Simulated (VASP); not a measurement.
C (space group R-3m): the measured cell of entry 1200018 of the Crystallography Open Database is

```yaml
crystal:
  lattice:
    - [1.22803, 0.70900, 3.34701]
    - [-1.22803, 0.70900, 3.34701]
    - [0.00000, -1.41800, 3.34701]
  atoms:
    - { symbol: C, position: [0.16400, 0.16400, 0.16400] }
    - { symbol: C, position: [0.83600, 0.83600, 0.83600] }
```

Calculation: PBE GGA with D3 dispersion (Becke-Johnson damping), VASP's PBE PAW potentials (set 64) (plane waves; VASP). Settings: 520 eV cut-off, 14×14×14 Γ-centred mesh, tetrahedra with Blöchl corrections, potentials C.

The calculation is for a static lattice at zero pressure; the measurement, whose temperature isn't given here, holds thermal and zero-point expansion. The entry's conditions were not checked, so it may have been measured under pressure.

### Question
How far does the relaxed conventional cell lie from the measured one?

### Answer

|  | measured | computed | difference |
|---|---|---|---|
| a (Å) | 2.456 | 2.466 | +0.4 % |
| c (Å) | 10.041 | 10.078 | +0.4 % |
| V (Å³/atom) | 8.74 | 8.85 | +1.2 % |

The structure comes from a measured C entry (R-3m) of the Crystallography Open Database, whose conditions weren't checked. It was relaxed first. Symmetry was kept, so distortions that lower it aren't found.
